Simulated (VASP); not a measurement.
These are r2SCAN meta-GGA, VASP's PBE PAW potentials (set 64) (plane waves; VASP 6.6.1) values and carry that method's errors.

A VASP calculation is set up with these files.

**KPOINTS**
```
Automatic mesh
0
Gamma
8 8 1
0 0 0
```

File POSCAR:
```
Nb(100) slab
24.9290750
  0.1325301212   0.0000000000   0.0000000000
  0.0000000000   0.1325301212   0.0000000000
  0.0000000000   0.0000000000   1.0000000053
Nb
6
Cart
  0.0662650606   0.1325301212   0.3407359406
  0.1325301212   0.0662650606   0.3990359193
  0.0662650606   0.1325301212   0.4635104627
  0.0000000000   0.0662650606   0.5364895426
  0.0662650606   0.1325301212   0.6009640860
  0.0000000000   0.0662650606   0.6592640647
```

### INCAR
```
SYSTEM = Nb(100) slab
PREC = Normal
ENCUT = 400
EDIFF = 1E-6
NELM = 100
ALGO = Normal
LREAL = .FALSE.
LASPH = .TRUE.
ISMEAR = 1
SIGMA = 0.1
METAGGA = R2SCAN
LMIXTAU = .TRUE.
LMAXMIX = 4
LWAVE = .FALSE.
LCHARG = .FALSE.
NELMIN = 4
LDIPOL = .TRUE.
IDIPOL = 3
DIPOL = 0.5 0.5 0.5
LVHAR = .TRUE.
LORBIT = 11
```

POTCAR, in this order: Nb_sv (PBE.64 set). Program: vasp_std. Read from the step before: WAVECAR.

What VASP printed:

### OUTCAR
```
 ion  position               nearest neighbor table
   1  0.500  0.000  0.341-   2 2.75   2 2.75   2 2.75   2 2.75
   2  0.000  0.500  0.399-   1 2.75   1 2.75   1 2.75   1 2.75   3 2.84   3 2.84   3 2.84   3 2.84
  LATTYP: Found a simple tetragonal cell.
 ALAT       =     3.3038533307
 C/A-ratio  =     7.5454545455
 Subroutine PRICEL returns:
 Original cell was already a primitive cell.
 Subroutine GETGRP returns: Found 16 space group operations
The static configuration has the point symmetry D_2d.
 The point group associated with its full space group is D_4h.
The dynamic configuration has the point symmetry D_2d.
 Subroutine INISYM returns: Found 16 space group operations
 Subroutine IBZKPT returns following result:
 Found     15 irreducible k-points:

 Following reciprocal coordinates:
            Coordinates               Weight
  0.000000  0.000000  0.000000      1.000000
  0.125000  0.000000  0.000000      4.000000
  0.250000  0.000000  0.000000      4.000000
  0.375000  0.000000  0.000000      4.000000
  0.500000  0.000000  0.000000      2.000000
  0.125000  0.125000  0.000000      4.000000
  0.250000  0.125000  0.000000      8.000000
  0.375000  0.125000  0.000000      8.000000
  0.500000  0.125000  0.000000      4.000000
  0.250000  0.250000  0.000000      4.000000
  0.375000  0.250000  0.000000      8.000000
  0.500000  0.250000  0.000000      4.000000
  0.375000  0.375000  0.000000      4.000000
  0.500000  0.375000  0.000000      4.000000
  0.500000  0.500000  0.000000      1.000000
   k-points           NKPTS =     15   k-points in BZ     NKDIM =     15   number of bands    NBANDS=     46
   number of dos      NEDOS =    301   number of ions     NIONS =      6
   total plane-waves  NPLWV =  32256
   dimension x,y,z NGX =    16 NGY =   16 NGZ =  126
   dimension x,y,z NGXF=    32 NGYF=   32 NGZF=  252
   ions per type =               6
   PREC   = normal    normal or accurate (medium, high low for compatibility)
   ISTART =      1    job   : 0-new  1-cont  2-samecut
   ICHARG =      0    charge: 1-file 2-atom 10-const
   ISPIN  =      1    spin polarized calculation?
   LNONCOLLINEAR =      F non collinear calculations
   LSORBIT =      F    spin-orbit coupling
   INIWAV =      1    electr: 0-lowe 1-rand  2-diag
   ENCUT  =  400.0 eV  29.40 Ry    5.42 a.u.   5.39  5.39 40.65*2*pi/ulx,y,z
   NELM   =    100;   NELMIN=  4; NELMDL=  0     # of ELM steps
   EDIFF  = 0.1E-05   stopping-criterion for ELM
   LREAL  =      F    real-space projection
   NLSPLINE    = F    spline interpolate recip. space projectors
   LMAXMIX     =    4 max onsite mixed and CHGCAR
   VOSKOWN=      0    Vosko Wilk Nusair interpolation
   EDIFFG = 0.1E-04   stopping-criterion for IOM
   NSW    =      0    number of steps for IOM
   NBLOCK =      1;   KBLOCK =      1    inner block; outer block
   IBRION =     -1    ionic relax: 0-MD 1-quasi-New 2-CG
   NFREE  =      0    steps in history (QN), initial steepest desc. (CG)
   ISIF   =      2    stress and relaxation
   ISYM   =      2    0-nonsym 1-usesym 2-fastsym
   TEIN   =    0.0    initial temperature
   TEBEG  =    0.0;   TEEND  =   0.0 temperature during run
   SMASS  =  -3.00    Nose mass-parameter (am)
   PSTRESS=    0.0 pullay stress
   NELECT =      78.0000    total number of electrons
   EFERMI =   0.00;   METHOD = LEGACY
   ISMEAR =     1;   SIGMA  =   0.10  broadening in eV -4-tet -1-fermi 0-gaus
   IALGO  =     38    algorithm
   LDIAG  =      T    sub-space diagonalisation (order eigenvalues)
   IMIX   =      4    mixing-type and parameters
     AMIX     =   0.40;   BMIX     =  1.00
     AMIX_MAG =   1.60;   BMIX_MAG =  1.00
     AMIN     =   0.10
   METAGGA = R2SCAN    functional components
   VOSKOWN =     0    Vosko Wilk Nusair interpolation
...
```

### OSZICAR
```
       N       E                     dE             d eps       ncg     rms          rms(c)
DAV:   1    -0.145736446571E+03   -0.14574E+03   -0.63002E-05  1642   0.483E-02    0.125E-02
DAV:   2    -0.145736426800E+03    0.19771E-04   -0.45240E-04  2240   0.119E-01    0.419E-02
DAV:   3    -0.145736421267E+03    0.55336E-05   -0.25887E-04  1994   0.951E-02    0.304E-03
DAV:   4    -0.145736424534E+03   -0.32671E-05   -0.20060E-05  1730   0.267E-02    0.116E-03
DAV:   5    -0.145736419213E+03    0.53211E-05   -0.12736E-05  1398   0.332E-02    0.808E-04
DAV:   6    -0.145736435222E+03   -0.16009E-04   -0.12462E-05  1380   0.322E-02    0.460E-04
DAV:   7    -0.145736417354E+03    0.17868E-04   -0.10934E-05  1374   0.299E-02    0.365E-04
DAV:   8    -0.145736433154E+03   -0.15800E-04   -0.79455E-06  1348   0.256E-02    0.292E-04
DAV:   9    -0.145736424842E+03    0.83121E-05   -0.54350E-06  1336   0.217E-02    0.271E-04
DAV:  10    -0.145736431790E+03   -0.69482E-05   -0.94980E-06  1368   0.282E-02    0.407E-04
DAV:  11    -0.145736406303E+03    0.25488E-04   -0.16439E-05  1354   0.364E-02    0.496E-04
DAV:  12    -0.145736433619E+03   -0.27317E-04   -0.15438E-05  1362   0.346E-02    0.432E-04
DAV:  13    -0.145736420262E+03    0.13357E-04   -0.67311E-06  1282   0.227E-02    0.220E-04
DAV:  14    -0.145736430717E+03   -0.10455E-04   -0.12428E-06   962   0.984E-03    0.151E-04
DAV:  15    -0.145736430859E+03   -0.14208E-06   -0.91239E-07   866   0.867E-03
   1 F= -.14573643E+03 E0= -.14573700E+03  d E =0.171596E-02
```

**OUTCAR**
```
------------------------ aborting loop because EDIFF is reached ----------------------------------------
  FORCE on cell =-STRESS in cart. coord.  units (eV):
  Direction    XX          YY          ZZ          XY          YZ          ZX
  --------------------------------------------------------------------------------------
  Total       -2.1115285     -2.1115285     -1.4825885      0.0000000      0.0000000     -0.0000000
  in kB      -12.4325396    -12.4325396     -8.7293824      0.0000000      0.0000000     -0.0000000
  external PRESSURE =     -11.1981538 kB  Pullay stress =       0.0000000 kB
  volume of cell :      272.11
      direct lattice vectors                 reciprocal lattice vectors
     3.303853331  0.000000000  0.000000000     0.302676875  0.000000000  0.000000000
     0.000000000  3.303853331  0.000000000     0.000000000  0.302676875  0.000000000
     0.000000000  0.000000000 24.929075132     0.000000000  0.000000000  0.040113803
 POSITION                                       TOTAL-FORCE (eV/Angst)
 -----------------------------------------------------------------------------------
      1.65193      0.00000      8.49423        -0.000000      0.000000      0.075860
      0.00000      1.65193      9.94760        -0.000000      0.000000     -0.010798
      1.65193      0.00000     11.55489         0.000000      0.000000      0.297632
      0.00000      1.65193     13.37419        -0.000000      0.000000     -0.297632
      1.65193      0.00000     14.98148         0.000000      0.000000      0.010798
      0.00000      1.65193     16.43484         0.000000     -0.000000     -0.075860
 -----------------------------------------------------------------------------------
    total drift:                                0.000000      0.000000     -0.000000
  FREE ENERGIE OF THE ION-ELECTRON SYSTEM (eV)
  ---------------------------------------------------
  free  energy   TOTEN  =      -145.7364308592 eV

  energy  without entropy=     -145.7381468149  energy(sigma->0) =     -145.73700284

 total charge

# of ion       s       p       d       tot
------------------------------------------
    1        2.225   5.953   2.490  10.669
    2        2.233   6.005   2.564  10.802
    3        2.212   6.011   2.428  10.651
    4        2.212   6.011   2.428  10.651
    5        2.233   6.005   2.564  10.802
    6        2.225   5.953   2.490  10.669
--------------------------------------------------
tot         13.339  35.938  14.964  64.242
```
(Selected blocks of OUTCAR.)

This is a single-point run: the electronic loop converged, but the atoms were held fixed and are not relaxed at this level, with forces up to 0.30 eV/Å.

The cell is a thin slab with vacuum, built from Nb (bcc): (100) face.
